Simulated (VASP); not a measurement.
# Be2Re (Fd-3m) in VASP: notebook, part 2 of 2

VASP 6.6.1. The steps go on from the part before.

## 4. Single point, PBE, collinear spin

This run uses another cell than the first one, of 9.84 Å³/atom.

Input file INCAR:

```
PREC = Accurate
ENCUT = 600
EDIFF = 1E-6
ISMEAR = 0
SIGMA = 0.1
LREAL = False
LASPH = True
NELM = 200
ALGO = Normal
ISIF = 2
LWAVE = False
LCHARG = False
ISPIN = 2
MAGMOM = 0 0 0 0 1 1
LORBIT = 11
LMAXMIX = 4
GGA = PE
NBANDS = 24
GGA_COMPAT = False
```

Input file KPOINTS:

```
Automatic mesh
0
Gamma
  6 6 6
```

Input file POSCAR:

```
Be2Re
1.0
    0.0000000000      3.0906940470      3.0906940470
    3.0906940470      0.0000000000      3.0906940470
    3.0906940470      3.0906940470      0.0000000000
Be Re
4 2
Direct
    0.6250000000      0.6250000000      0.6250000000
    0.6250000000      0.6250000000      0.1250000000
    0.6250000000      0.1250000000      0.6250000000
    0.1250000000      0.6250000000      0.6250000000
    0.0000000000      0.0000000000      0.0000000000
    0.2500000000      0.2500000000      0.2500000000
```

Potentials or basis: VASP PAW PBE potentials, release 64 (Be, Re).

On the command line:

```
> cat potpaw_PBE.64/Be/POTCAR potpaw_PBE.64/Re/POTCAR > POTCAR
> mpirun -np 1 vasp_std > vasp.out
```

OUTCAR:

```text
PREC = Accurate
   ENCUT = 600
   EDIFF = 1E-6
   ISMEAR = 0
   LREAL = False
   LASPH = True
   NELM = 200
   ISIF = 2
   ISPIN = 2
   LORBIT = 11
   GGA = PE

 ion  position               nearest neighbor table
   1  0.625  0.625  0.625-   2 2.19   3 2.19   4 2.19   2 2.19   3 2.19   4 2.19   6 2.56   5 2.56
                             6 2.56   5 2.56   6 2.56   5 2.56
   2  0.625  0.625  0.125-   1 2.19   1 2.19   3 2.19   4 2.19   3 2.19   4 2.19   6 2.56   5 2.56
                             6 2.56   5 2.56   6 2.56   5 2.56
   3  0.625  0.125  0.625-   1 2.19   2 2.19   1 2.19   2 2.19   4 2.19   4 2.19   5 2.56   6 2.56
                             5 2.56   6 2.56   6 2.56   5 2.56
   4  0.125  0.625  0.625-   1 2.19   2 2.19   3 2.19   1 2.19   2 2.19   3 2.19   5 2.56   6 2.56
                             5 2.56   5 2.56   6 2.56   6 2.56
   5  0.000  0.000  0.000-   1 2.56   2 2.56   3 2.56   1 2.56   2 2.56   4 2.56   1 2.56   3 2.56
                             4 2.56   2 2.56   3 2.56   4 2.56   6 2.68   6 2.68   6 2.68   6 2.68
   6  0.250  0.250  0.250-   2 2.56   3 2.56   4 2.56   1 2.56   3 2.56   4 2.56   1 2.56   2 2.56
                             4 2.56   1 2.56   2 2.56   3 2.56   5 2.68   5 2.68   5 2.68   5 2.68

  LATTYP: Found a face centered cubic cell.
 ALAT       =     6.1813880940

  Lattice vectors:

 A1 = (   0.0000000000,   3.0906940470,   3.0906940470)
 A2 = (   3.0906940470,   0.0000000000,   3.0906940470)
 A3 = (   3.0906940470,   3.0906940470,   0.0000000000)

Analysis of symmetry for initial positions (statically):
=====================================================================
 Subroutine PRICEL returns:
 Original cell was already a primitive cell.

 Routine SETGRP: Setting up the symmetry group for a
 face centered cubic supercell.

 Subroutine GETGRP returns: Found 48 space group operations
 (whereof 24 operations were pure point group operations)
 out of a pool of 48 trial point group operations.

The static configuration has the point symmetry T_d .
 The point group associated with its full space group is O_h .

Analysis of symmetry for dynamics (positions and initial velocities):
[... 598 lines left out ...]
     22      16.9212      0.00000
     23      20.3329      0.00000
 Fermi energy:         7.7911816367

 spin component 2

 k-point     1 :       0.0000    0.0000    0.0000
  band No.  band energies     occupation
      1      -3.1151      1.00000
      2       2.5410      1.00000
      3       2.5410      1.00000
      4       3.6794      1.00000
      5       3.6794      1.00000
      6       3.6794      1.00000
[... 405 lines left out ...]
     22      16.9212      0.00000
     23      20.3329      0.00000
 [bands above 23 left out]

------------------------ aborting loop because EDIFF is reached ----------------------------------------

  FORCE on cell =-STRESS in cart. coord.  units (eV):
  Direction    XX          YY          ZZ          XY          YZ          ZX
  --------------------------------------------------------------------------------------
  -------------------------------------------------------------------------------------
  Total        0.0991297      0.0991297      0.0991297      0.0000000     -0.0000000     -0.0000000
  in kB        2.6897773      2.6897773      2.6897773      0.0000000     -0.0000000     -0.0000000
  external PRESSURE =       2.6897773 kB  Pullay stress =       0.0000000 kB

 VOLUME and BASIS-vectors are now :
 -----------------------------------------------------------------------------
  energy-cutoff  :      600.00
  volume of cell :       59.05
      direct lattice vectors                 reciprocal lattice vectors
     0.000000000  3.090694047  3.090694047    -0.161775961  0.161775961  0.161775961
     3.090694047  0.000000000  3.090694047     0.161775961 -0.161775961  0.161775961
     3.090694047  3.090694047  0.000000000     0.161775961  0.161775961 -0.161775961

 POSITION                                       TOTAL-FORCE (eV/Angst)
 -----------------------------------------------------------------------------------
      3.86337      3.86337      3.86337         0.000000      0.000000     -0.000000
      2.31802      2.31802      3.86337         0.000000      0.000000     -0.000000
      2.31802      3.86337      2.31802         0.000000      0.000000     -0.000000
      3.86337      2.31802      2.31802         0.000000      0.000000     -0.000000
      0.00000      0.00000      0.00000        -0.000000     -0.000000     -0.000000
      1.54535      1.54535      1.54535         0.000000      0.000000      0.000000
 -----------------------------------------------------------------------------------
    total drift:                               -0.000000     -0.000000     -0.000000

  FREE ENERGIE OF THE ION-ELECTRON SYSTEM (eV)
  ---------------------------------------------------
  free  energy   TOTEN  =       -42.0980195687 eV

  energy  without entropy=      -42.0861253992  energy(sigma->0) =      -42.09207248

 total charge

# of ion       s       p       d       tot
------------------------------------------
    1        0.429   0.791   0.000   1.220
    2        0.429   0.791   0.000   1.220
    3        0.429   0.791   0.000   1.220
    4        0.429   0.791   0.000   1.220
    5        0.585   0.675   4.859   6.120
    6        0.585   0.675   4.859   6.120
--------------------------------------------------
tot          2.888   4.515   9.719  17.121

 magnetization (x)

# of ion       s       p       d       tot
------------------------------------------
    1       -0.000  -0.000   0.000  -0.000
    2       -0.000  -0.000   0.000  -0.000
    3       -0.000  -0.000   0.000  -0.000
    4       -0.000  -0.000   0.000  -0.000
    5        0.000  -0.000   0.000   0.000
    6        0.000  -0.000   0.000   0.000
--------------------------------------------------
tot         -0.000  -0.000   0.000   0.000
```

OSZICAR:

```text
N       E                     dE             d eps       ncg     rms          rms(c)
DAV:   1     0.420437938454E+02    0.42044E+02   -0.10516E+04  3072   0.108E+03
DAV:   2    -0.444078346218E+02   -0.86452E+02   -0.80804E+02  2648   0.270E+02
DAV:   3    -0.472862666881E+02   -0.28784E+01   -0.28505E+01  2592   0.510E+01
DAV:   4    -0.473173848365E+02   -0.31118E-01   -0.31054E-01  2456   0.564E+00
DAV:   5    -0.473183648663E+02   -0.98003E-03   -0.97985E-03  2488   0.168E+00    0.505E+01
DAV:   6    -0.422818685663E+02    0.50365E+01   -0.98646E+00  2928   0.677E+01    0.644E+00
DAV:   7    -0.421704831440E+02    0.11139E+00   -0.82087E-01  2552   0.688E+00    0.590E+00
DAV:   8    -0.421059444840E+02    0.64539E-01   -0.28579E-02  2520   0.135E+00    0.261E+00
DAV:   9    -0.420981398169E+02    0.78047E-02   -0.57778E-03  2624   0.783E-01    0.477E-01
DAV:  10    -0.420980063503E+02    0.13347E-03   -0.83653E-04  2656   0.388E-01    0.142E-01
DAV:  11    -0.420980151525E+02   -0.88022E-05   -0.84046E-05  2320   0.773E-02    0.854E-02
DAV:  12    -0.420980226444E+02   -0.74920E-05   -0.27740E-05  2464   0.548E-02    0.199E-02
DAV:  13    -0.420980200073E+02    0.26371E-05   -0.87489E-07  1360   0.283E-02    0.103E-02
DAV:  14    -0.420980195687E+02    0.43863E-06   -0.16325E-07  1216   0.151E-02
   1 F= -.42098020E+02 E0= -.42092072E+02  d E =-.118942E-01  mag=    -0.0000
```

stdout:

```text
POSCAR found type information on POSCAR BeRe
 POSCAR found :  2 types and       6 ions
 scaLAPACK will be used
 LDA part: xc-table for (Slater+PW92), standard interpolation
 POSCAR, INCAR and KPOINTS ok, starting setup
 FFT: planning ... GRIDC
 FFT: planning ... GRID_SOFT
 FFT: planning ... GRID
 WAVECAR not read
 entering main loop
```

It took 64 s on 1 thread of Intel Xeon 8481C, shared host; peak memory 0.26 GiB.

Results:

| Item | Value |
| --- | --- |
| Free energy | -42.0980 eV |
| Pressure | 0.3 GPa |
| Band gap on the k mesh | zero (filled and empty bands overlap) |
| Net moment | 0.00 μB per cell |
| Valence electrons inside the program's atomic spheres | Be 1.22; Re 6.12 |

Caveat: spin-orbit coupling is left out, which moves the levels of the heavy elements.

## 5. Summary

```csv
task,spin,cell,k mesh,gap on the mesh (eV),pressure (GPa)
relaxation of cell and atoms,off,"relaxed from a = 4.760 Å, angles 60.0°, 6 atoms",4 × 4 × 4,none,-0.4
single point,off,"a = 4.375 Å, angles 60.0°, 6 atoms",4 × 4 × 4,none,0.0
single point,collinear,"a = 4.371 Å, angles 60.0°, 6 atoms",6 × 6 × 6,none,0.3
```

Alike in all rows: level PBE; potentials or basis VASP PAW PBE potentials, release 64 (Be, Re); cutoff (eV) 600; smearing gaussian 0.1 eV.

Caveats: some runs use coarse meshes; spin-orbit coupling is left out, which moves the levels of the heavy elements; the volume moved by over 15 % at a fixed basis, so the end points are rough (at least some runs).

Absolute energies hang on the potentials; compare differences alone.
